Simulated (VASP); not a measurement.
# Au2S (Imm2) in VASP: notebook

Au2S is run at these levels: PBE; tasks: single point.

Everything below comes from runs of VASP 6.6.1. Logs are shortened: lines on timing, memory, paths and dates and some standing lists are left out, and cuts for length are marked.

## Step 1: The cell of the first run

Symmetry: Imm2, No. 44, orthorhombic system. The conventional cell has a = 4.396 Å, b = 6.217 Å, c = 4.396 Å, α = 90.00°, β = 90.00°, γ = 90.00°. S (site symmetry mm2) has 8 Au at 2.50 to 2.89 Å within 3.3 Å. Au (site symmetry m) has 4 S at 2.50 to 2.89 Å and 6 Au at 3.11 Å within 3.3 Å.

## Step 2: Single point, PBE (mode frozen in, largest shift 0.22 Å)

INCAR

```
SYSTEM = Au2S
PREC = Accurate
ENCUT = 520
EDIFF = 1E-6
ISMEAR = 1
SIGMA = 0.15
LREAL = .FALSE.
LASPH = .TRUE.
NELM = 60
ALGO = Normal
ISIF = 2
LWAVE = .FALSE.
LCHARG = .FALSE.
GGA = PE
NBANDS = 21
```

KPOINTS

```
Automatic mesh
0
G
  12 12 12
  0 0 0
```

POSCAR

```
Au2S
1.0
    0.0000000000      3.1084805263      3.1084805263
    3.1084805263      0.0000000000      3.1084805263
    3.1084805263      3.1084805263      0.0000000000
S Au
1 2
Direct
    0.0500448661      0.0000000000      0.0000000000
    0.2459271302      0.2500000000      0.2500000000
    0.7459271302      0.7500000000      0.7500000000
```

Potentials or basis: VASP PAW PBE potentials, release 64 (S, Au).

The run is started by

```sh
> cat potpaw_PBE.64/S/POTCAR potpaw_PBE.64/Au/POTCAR > POTCAR
> mpirun -np 1 vasp_std > vasp.out
```

OUTCAR:

```text
SYSTEM = Au2S
   PREC = Accurate
   ENCUT = 520
   EDIFF = 1E-6
   ISMEAR = 1
   LREAL = .FALSE.
   LASPH = .TRUE.
   NELM = 60
   ISIF = 2
   GGA = PE

 ion  position               nearest neighbor table
   1  0.050  0.000  0.000-   3 2.50   2 2.50   2 2.70   3 2.70   3 2.70   2 2.70   3 2.89   2 2.89

   2  0.246  0.250  0.250-   1 2.50   1 2.70   1 2.70   1 2.89   3 3.11   3 3.11   3 3.11   3 3.11
                             3 3.11   3 3.11
   3  0.746  0.750  0.750-   1 2.50   1 2.70   1 2.70   1 2.89   2 3.11   2 3.11   2 3.11   2 3.11
                             2 3.11   2 3.11

  LATTYP: Found a face centered cubic cell.
 ALAT       =     6.2169610526

  Lattice vectors:

 A1 = (   0.0000000000,   3.1084805263,   3.1084805263)
 A2 = (   3.1084805263,   0.0000000000,   3.1084805263)
 A3 = (   3.1084805263,   3.1084805263,   0.0000000000)

Analysis of symmetry for initial positions (statically):
=====================================================================
 Subroutine PRICEL returns:
 Original cell was already a primitive cell.

 Routine SETGRP: Setting up the symmetry group for a
 face centered cubic supercell.

 Subroutine GETGRP returns: Found  4 space group operations
 (whereof  4 operations were pure point group operations)
 out of a pool of 48 trial point group operations.

The static configuration has the point symmetry C_2v.

Analysis of symmetry for dynamics (positions and initial velocities):
=====================================================================
 Subroutine PRICEL returns:
 Original cell was already a primitive cell.

 Routine SETGRP: Setting up the symmetry group for a
 face centered cubic supercell.

 Subroutine GETGRP returns: Found  4 space group operations
 (whereof  4 operations were pure point group operations)
 out of a pool of 48 trial point group operations.

The dynamic configuration has the point symmetry C_2v.

 Subroutine INISYM returns: Found  4 space group operations
 (whereof  4 operations are pure point group operations),
 and found     1 'primitive' translations

----------------------------------------------------------------------------------------

                                     Primitive cell

  volume of cell :      60.0723

  direct lattice vectors                    reciprocal lattice vectors
     0.000000000  3.108480526  3.108480526    -0.160850292  0.160850292  0.160850292
     3.108480526  0.000000000  3.108480526     0.160850292 -0.160850292  0.160850292
     3.108480526  3.108480526  0.000000000     0.160850292  0.160850292 -0.160850292
[... 75 lines left out ...]
   NGXF,Y,Z  is equivalent  to a cutoff of  27.23, 27.23, 27.23 a.u.
 SYSTEM =  Au2S
   PREC   = accura    normal or accurate (medium, high low for compatibility)
   ISTART =      0    job   : 0-new  1-cont  2-samecut
   ICHARG =      2    charge: 1-file 2-atom 10-const
   ISPIN  =      1    spin polarized calculation?
   LNONCOLLINEAR =      F non collinear calculations
   LSORBIT =      F    spin-orbit coupling
   LASPH  =      T    aspherical Exc in radial PAW
   ENCUT  =  520.0 eV  38.22 Ry    6.18 a.u.   8.17  8.17  8.17*2*pi/ulx,y,z
   NELM   =     60;   NELMIN=  2; NELMDL= -5     # of ELM steps
   EDIFF  = 0.1E-05   stopping-criterion for ELM
   LREAL  =      F    real-space projection
[... 7 lines left out ...]
   TEBEG  =    0.0;   TEEND  =   0.0 temperature during run
   PSTRESS=    0.0 pullay stress
   NELECT =      28.0000    total number of electrons
   NUPDOWN=      -1.0000    fix difference up-down
   EMIN   =  10.00;   EMAX   =-10.00  energy-range for DOS
   EFERMI =   0.00;   METHOD = LEGACY
   ISMEAR =     1;   SIGMA  =   0.15  broadening in eV -4-tet -1-fermi 0-gaus
   EFERMI_NEDOS =   21; number of points for ismear=-14 and -15
   IALGO  =     38    algorithm
   IMIX   =      4    mixing-type and parameters
     AMIX     =   0.40;   BMIX     =  1.00
     AMIX_MAG =   1.60;   BMIX_MAG =  1.00
  volume/ion in A,a.u.               =      20.02       135.13
  Fermi-wavevector in a.u.,A,eV,Ry     =   1.269315  2.398657 21.921165  1.611160
  Thomas-Fermi vector in A             =   2.402363
   LORBIT       =      0    0 simple, 1 ext, 2 COOP (PROOUT), +10 PAW based schemes
   GGA     = PE    functional components
   LHFCALC =     F    Hartree Fock is set to
   AEXX    =    0.0000 exact exchange contribution
   IVDW    =     0    specifies the selected vdW correction
   LEPSILON=     F    determine dielectric tensor
   LRPA    =     F    only Hartree local field effects (RPA)
 non-spin polarized calculation
 Methfessel and Paxton  Order N= 1 SIGMA  =   0.15
  energy-cutoff  :      520.00
  volume of cell :       60.07
 maximum number of plane-waves:      1639
 NGX is ok and might be reduce to    36
   NGX = 17   NGY = 17   NGZ = 17

 number of electron      28.0000002 magnetization

 Free energy of the ion-electron system (eV)
  ---------------------------------------------------
  ext. energy  EPLUGINS =         0.00000000
  ---------------------------------------------------
  free energy    TOTEN  =        -9.41800928 eV

  energy without entropy =       -9.41966653  energy(sigma->0) =       -9.41856169

 E-fermi :   6.6186     XC(G=0): -10.9528

 val. band max:        6.6175656706   @ k =   0.2500   0.0000   0.0000
 cond. band min:       6.6326873953   @ k =   0.1667   0.0000   0.0000
 fundamental gap:      0.0151217247
 Fermi energy:         6.6186199338

 k-point     1 :       0.0000    0.0000    0.0000
  band No.  band energies     occupation
      1      -7.7360      2.00000
      2       0.1947      2.00000
      3       0.2535      2.00000
      4       0.2612      2.00000
      5       1.5516      2.00000
      6       1.6351      2.00000
[... 565 lines left out ...]
     20      15.0675      0.00000
     21      16.4025      0.00000

 [... further k-points ...]
[... 5 lines left out ...]
  --------------------------------------------------------------------------------------
  -------------------------------------------------------------------------------------
  Total        0.4921913      0.0972628      0.0972628      0.0000000      0.3274272      0.0000000
  in kB       13.1271386      2.5940778      2.5940778      0.0000000      8.7327469      0.0000000
  external PRESSURE =       6.1050981 kB  Pullay stress =       0.0000000 kB

 VOLUME and BASIS-vectors are now :
 -----------------------------------------------------------------------------
  energy-cutoff  :      520.00
  volume of cell :       60.07
      direct lattice vectors                 reciprocal lattice vectors
     0.000000000  3.108480526  3.108480526    -0.160850292  0.160850292  0.160850292
     3.108480526  0.000000000  3.108480526     0.160850292 -0.160850292  0.160850292
     3.108480526  3.108480526  0.000000000     0.160850292  0.160850292 -0.160850292

 POSITION                                       TOTAL-FORCE (eV/Angst)
 -----------------------------------------------------------------------------------
      0.00000      0.15556      0.15556         0.000000      0.489681      0.489681
      1.55424      1.54158      1.54158         0.132560     -0.244840     -0.244840
      4.66272      4.65006      4.65006        -0.132560     -0.244840     -0.244840
 -----------------------------------------------------------------------------------
    total drift:                                0.000001      0.000951      0.000951

  FREE ENERGIE OF THE ION-ELECTRON SYSTEM (eV)
  ---------------------------------------------------
  free  energy   TOTEN  =        -9.4180092761 eV

  energy  without entropy=       -9.4196665308  energy(sigma->0) =       -9.41856169
```

It took 4.2 min on 1 thread of Intel Xeon 6975P-C, shared host; peak memory 0.44 GiB.

What came out:

```yaml
Free_energy: -9.4180 eV
Pressure: 0.6 GPa
Largest_force: 0.693 eV/Å
Band_gap_on_the_k_mesh: zero (band 14 reaches 6.70 eV, above the bottom of band 15 at 6.55 eV)
```

Forces on the atoms (eV/Å):
```
S    0.000  0.490  0.490
Au   0.133 -0.245 -0.245
Au  -0.133 -0.245 -0.245
```

Levels at points of the mesh, in eV from the Fermi level:
```
           k point  band 11  band 12  band 13  band 14  band 15  band 16  band 17  band 18
(0.00, 0.00, 0.00)    -1.97    -1.95    -0.05     0.06     0.18     3.82     4.08     4.09
(0.50, 0.00, 0.00)    -3.50    -3.13    -1.02    -0.24    -0.07     3.98     5.58     5.64
(0.00, 0.50, 0.00)    -3.51    -3.19    -1.17    -0.21     0.07     3.85     5.58     5.71
(0.50, 0.50, 0.00)    -2.34    -2.24    -2.01    -1.72     1.43     2.20     4.11     7.70
(0.00, 0.50, 0.50)    -2.49    -2.19    -1.99    -1.76     1.46     2.15     4.12     7.47
```

Caveat: the cell differs from its parent crystal (mode frozen in, largest shift 0.22 Å); spin-orbit coupling is left out, which moves the levels of the heavy elements.

## Step 3: Single point, PBE (mode frozen in, largest shift 0.32 Å)

INCAR

```
SYSTEM = Au2S
PREC = Accurate ; ENCUT = 520
EDIFF = 1E-7 ; ISMEAR = 1
SIGMA = 0.15 ; LREAL = .False.
LASPH = .True. ; NELM = 60
ALGO = Normal ; ISIF = 2
LWAVE = .False. ; LCHARG = .False.
GGA = PE ; NBANDS = 21
```

KPOINTS

```
regular mesh
0
Gamma
  12 12 12
  0 0 0
```

POSCAR

```
Au2S
1.0
    0.0000000000      3.1084805263      3.1084805263
    3.1084805263      0.0000000000      3.1084805263
    3.1084805263      3.1084805263      0.0000000000
S Au
1 2
Direct
    0.0727925326      0.0000000000      0.0000000000
    0.2440758257      0.2500000000      0.2500000000
    0.7440758257      0.7500000000      0.7500000000
```

Potentials or basis: VASP PAW PBE potentials, release 64 (S, Au).

The run is started by

```sh
> cat potpaw_PBE.64/S/POTCAR potpaw_PBE.64/Au/POTCAR > POTCAR
> mpirun -np 1 vasp_std > vasp.out
```

It took 4.7 min on 1 thread of Intel Xeon 6975P-C, shared host; peak memory 0.44 GiB.

Results (log left out):

* Free energy: -9.4843 eV
* Pressure: 1.8 GPa
* Largest force: 0.476 eV/Å
* Band gap on the k mesh: zero (band 14 reaches 6.72 eV, above the bottom of band 15 at 6.65 eV)

Forces in eV/Å, atoms in the order of the input:
```
S    0.000  0.337  0.337
Au   0.340 -0.168 -0.168
Au  -0.340 -0.168 -0.168
```

Stress tensor (GPa, compression positive):
```
3.04 0.00 0.00
0.00 1.19 2.05
0.00 2.05 1.19
```

Levels at points of the mesh, in eV from the Fermi level:
```
           k point  band 10  band 11  band 12  band 13  band 14  band 15  band 16  band 17  band 18  band 19
(0.00, 0.00, 0.00)    -2.83    -2.07    -2.03    -0.21    -0.02     0.23     3.75     4.29     4.30     5.30
(0.50, 0.00, 0.00)    -3.65    -3.54    -3.14    -1.09    -0.31     0.02     4.04     5.49     5.59     7.22
(0.00, 0.50, 0.00)    -3.59    -3.53    -3.23    -1.34    -0.27     0.27     3.77     5.51     5.74     7.30
(0.50, 0.50, 0.00)    -2.82    -2.42    -2.24    -2.09    -1.73     1.37     2.09     4.11     7.69     7.78
(0.00, 0.50, 0.50)    -2.74    -2.74    -2.09    -2.07    -1.80     1.42     2.00     4.14     7.26     8.15
```

Caveat: the cell differs from its parent crystal (mode frozen in, largest shift 0.32 Å); spin-orbit coupling is left out, which moves the levels of the heavy elements.
